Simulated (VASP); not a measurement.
Level of theory: r2SCAN meta-GGA, VASP's PBE PAW potentials (set 64) (plane waves; VASP).

VASP input:

### POSCAR
```
Mg3Sb2
1
    2.2872148896    -3.9615725569    -0.0000000000
    2.2872148896     3.9615725569     0.0000000000
   -0.0000000000    -0.0000000000     7.1283596694
Mg Sb
3 2
Direct
  0.0000000000   1.0000000000   1.0000000000
  0.3333330000   0.6666670000   0.6338313292
  0.6666670000   0.3333330000   0.3661686708
  0.3333330000   0.6666670000   0.2244175049
  0.6666670000   0.3333330000   0.7755824951
```

**KPOINTS**
```
Automatic mesh
0
Gamma
  5 5 3
```

**INCAR**
```
SYSTEM = Mg3Sb2
PREC = Accurate
ENCUT = 400
EDIFF = 1E-6
NELM = 100
ALGO = Normal
LREAL = .FALSE.
LASPH = .TRUE.
ISMEAR = 0
SIGMA = 0.05
METAGGA = R2SCAN
LMIXTAU = .TRUE.
LMAXMIX = 4
LWAVE = .FALSE.
LCHARG = .FALSE.
IBRION = 2
ISIF = 3
NSW = 60
EDIFFG = -0.02
```

POTCAR, in this order: Mg Sb (PBE.64 set). Program: vasp_std.

Output of the run:

**OSZICAR**
```
       N       E                     dE             d eps       ncg     rms          rms(c)
DAV:   1    -0.710719660913E+01   -0.71072E+01   -0.47199E+03   288   0.849E+02
DAV:   2    -0.641842178596E+02   -0.57077E+02   -0.52409E+02   356   0.131E+02
DAV:   3    -0.678864919282E+02   -0.37023E+01   -0.36359E+01   376   0.366E+01
DAV:   4    -0.679490605851E+02   -0.62569E-01   -0.62476E-01   344   0.529E+00
DAV:   5    -0.679500225463E+02   -0.96196E-03   -0.96193E-03   368   0.799E-01    0.416E+00
DAV:   6    -0.667062534765E+02    0.12438E+01   -0.10258E+00   336   0.558E+00    0.305E+00
DAV:   7    -0.659080000850E+02    0.79825E+00   -0.42940E-01   324   0.470E+00    0.158E+00
DAV:   8    -0.661991889534E+02   -0.29119E+00   -0.71978E-01   308   0.553E+00    0.692E-01
DAV:   9    -0.661725275280E+02    0.26661E-01   -0.65728E-02   304   0.221E+00    0.429E-01
DAV:  10    -0.661678412863E+02    0.46862E-02   -0.27507E-02   324   0.101E+00    0.165E-01
DAV:  11    -0.662060236792E+02   -0.38182E-01   -0.54469E-02   288   0.219E+00    0.455E-02
DAV:  12    -0.662062840210E+02   -0.26034E-03   -0.15166E-03   352   0.270E-01    0.906E-02
DAV:  13    -0.662062440881E+02    0.39933E-04   -0.21625E-05   328   0.416E-02    0.916E-02
DAV:  14    -0.662063227321E+02   -0.78644E-04   -0.56915E-05   332   0.711E-02    0.105E-01
DAV:  15    -0.662063817923E+02   -0.59060E-04   -0.88348E-04   296   0.306E-01    0.374E-01
DAV:  16    -0.662063473948E+02    0.34397E-04   -0.32584E-04   296   0.149E-01    0.237E-01
DAV:  17    -0.662065060641E+02   -0.15867E-03   -0.11325E-04   304   0.913E-02    0.884E-02
DAV:  18    -0.662065038881E+02    0.21760E-05   -0.35143E-05   304   0.562E-02    0.218E-02
DAV:  19    -0.662065035694E+02    0.31870E-06   -0.75826E-06   320   0.246E-02
   1 F= -.66206504E+02 E0= -.66206504E+02  d E =-.662065E+02
       N       E                     dE             d eps       ncg     rms          rms(c)
DAV:   1    -0.662162631439E+02   -0.97593E-02   -0.13902E-01   320   0.214E+00    0.201E-01
DAV:   2    -0.662146128833E+02    0.16503E-02   -0.54371E-03   328   0.502E-01    0.133E-01
DAV:   3    -0.662138358289E+02    0.77705E-03   -0.27402E-03   328   0.271E-01    0.249E-02
DAV:   4    -0.662138280733E+02    0.77556E-05   -0.13923E-04   304   0.995E-02    0.191E-02
DAV:   5    -0.662137952737E+02    0.32800E-04   -0.73105E-05   328   0.738E-02    0.823E-03
DAV:   6    -0.662138090593E+02   -0.13786E-04   -0.84448E-05   308   0.786E-02    0.333E-03
DAV:   7    -0.662138160338E+02   -0.69746E-05   -0.35677E-06   304   0.168E-02    0.280E-03
DAV:   8    -0.662138155951E+02    0.43873E-06   -0.11321E-06   184   0.111E-02
   2 F= -.66213816E+02 E0= -.66213816E+02  d E =-.731203E-02
       N       E                     dE             d eps       ncg     rms          rms(c)
DAV:   1    -0.662164956013E+02   -0.26796E-02   -0.63966E-02   312   0.145E+00    0.138E-01
DAV:   2    -0.662156770376E+02    0.81856E-03   -0.25931E-03   328   0.344E-01    0.898E-02
DAV:   3    -0.662153154924E+02    0.36155E-03   -0.12160E-03   328   0.180E-01    0.166E-02
DAV:   4    -0.662153095295E+02    0.59629E-05   -0.55739E-05   308   0.620E-02    0.143E-02
DAV:   5    -0.662152873929E+02    0.22137E-04   -0.36112E-05   324   0.542E-02    0.325E-03
DAV:   6    -0.662152985671E+02   -0.11174E-04   -0.34965E-05   316   0.546E-02    0.188E-03
DAV:   7    -0.662153015586E+02   -0.29915E-05   -0.15621E-06   216   0.116E-02    0.142E-03
DAV:   8    -0.662153014174E+02    0.14117E-06   -0.33942E-07   156   0.605E-03
   3 F= -.66215301E+02 E0= -.66215301E+02  d E =-.879785E-02
       N       E                     dE             d eps       ncg     rms          rms(c)
DAV:   1    -0.662176448596E+02   -0.23433E-02   -0.68248E-02   304   0.169E+00    0.855E-02
DAV:   2    -0.662176128274E+02    0.32032E-04   -0.33290E-03   324   0.367E-01    0.627E-02
DAV:   3    -0.662175264877E+02    0.86340E-04   -0.50304E-04   320   0.140E-01    0.203E-02
DAV:   4    -0.662175342352E+02   -0.77475E-05   -0.47237E-05   316   0.528E-02    0.668E-03
DAV:   5    -0.662175351083E+02   -0.87313E-06   -0.12231E-05   340   0.261E-02    0.361E-03
DAV:   6    -0.662175359698E+02   -0.86144E-06   -0.91885E-06   312   0.277E-02
   4 F= -.66217536E+02 E0= -.66217536E+02  d E =-.223455E-02
       N       E                     dE             d eps       ncg     rms          rms(c)
DAV:   1    -0.662177168773E+02   -0.18177E-03   -0.71189E-03   312   0.547E-01    0.279E-02
DAV:   2    -0.662177161331E+02    0.74413E-06   -0.35514E-04   316   0.120E-01    0.205E-02
DAV:   3    -0.662177093375E+02    0.67956E-05   -0.53271E-05   324   0.458E-02    0.674E-03
DAV:   4    -0.662177114792E+02   -0.21417E-05   -0.50528E-06   316   0.172E-02    0.222E-03
DAV:   5    -0.662177121129E+02   -0.63371E-06   -0.12301E-06   156   0.846E-03
   5 F= -.66217712E+02 E0= -.66217712E+02  d E =-.241070E-02
       N       E                     dE             d eps       ncg     rms          rms(c)
DAV:   1    -0.662181160460E+02   -0.40457E-03   -0.12168E-02   320   0.715E-01    0.370E-02
DAV:   2    -0.662181062747E+02    0.97713E-05   -0.59507E-04   328   0.170E-01    0.229E-02
DAV:   3    -0.662180868391E+02    0.19436E-04   -0.91037E-05   344   0.631E-02    0.789E-03
DAV:   4    -0.662180840863E+02    0.27528E-05   -0.12563E-05   304   0.265E-02    0.305E-03
DAV:   5    -0.662180841349E+02   -0.48539E-07   -0.31991E-06   324   0.133E-02
   6 F= -.66218084E+02 E0= -.66218084E+02  d E =-.372022E-03
```

File OUTCAR:
```
------------------------ aborting loop because EDIFF is reached ----------------------------------------
  FORCE on cell =-STRESS in cart. coord.  units (eV):
  Direction    XX          YY          ZZ          XY          YZ          ZX
  --------------------------------------------------------------------------------------
  Total        0.0320438      0.0320438     -0.0136756      0.0000000      0.0000000      0.0000000
  in kB        0.3924049      0.3924049     -0.1674696      0.0000000      0.0000000      0.0000000
  external PRESSURE =       0.2057801 kB  Pullay stress =       0.0000000 kB
  volume of cell :      130.83
      direct lattice vectors                 reciprocal lattice vectors
     2.283845097 -3.955735905 -0.000000000     0.218929034 -0.126398731  0.000000000
     2.283845097  3.955735905 -0.000000000     0.218929034  0.126398731 -0.000000000
    -0.000000000  0.000000000  7.240955446     0.000000000 -0.000000000  0.138103322
 POSITION                                       TOTAL-FORCE (eV/Angst)
 -----------------------------------------------------------------------------------
      0.00000      0.00000      0.00000         0.000000      0.000000      0.000000
      2.28385      1.31858      4.58859         0.000000      0.000000     -0.006097
      2.28385     -1.31858      2.65236         0.000000      0.000000      0.006097
      2.28385      1.31858      1.65329        -0.000000     -0.000000      0.013033
      2.28385     -1.31858      5.58767         0.000000      0.000000     -0.013033
 -----------------------------------------------------------------------------------
    total drift:                               -0.000000     -0.000000      0.000000
  FREE ENERGIE OF THE ION-ELECTRON SYSTEM (eV)
  ---------------------------------------------------
  free  energy   TOTEN  =       -66.2180841349 eV

  energy  without entropy=      -66.2180841349  energy(sigma->0) =      -66.21808413

 reached required accuracy - stopping structural energy minimisation
```
(Selected blocks of OUTCAR.)

**CONTCAR**
```
Mg3Sb2
   1.00000000000000
     2.2838450973323430   -3.9557359047664997   -0.0000000000000000
     2.2838450973323430    3.9557359047664997   -0.0000000000000000
    -0.0000000000000000    0.0000000000000000    7.2409554456643628
  Mg              Sb
     3     2
Direct
     0.0000000000000000    0.0000000000000000    0.0000000000000000
     0.3333330000000032    0.6666669999999968    0.6336996144278781
     0.6666669999999968    0.3333330000000032    0.3663003855721218
     0.3333330000000032    0.6666669999999968    0.2283244739401110
     0.6666669999999968    0.3333330000000032    0.7716755260598890
```

The compound is Mg3Sb2 in the a-la2o3 structure. This run relaxes it. Symmetry was kept, so distortions that lower it aren't found. The start is the result of an earlier pass.
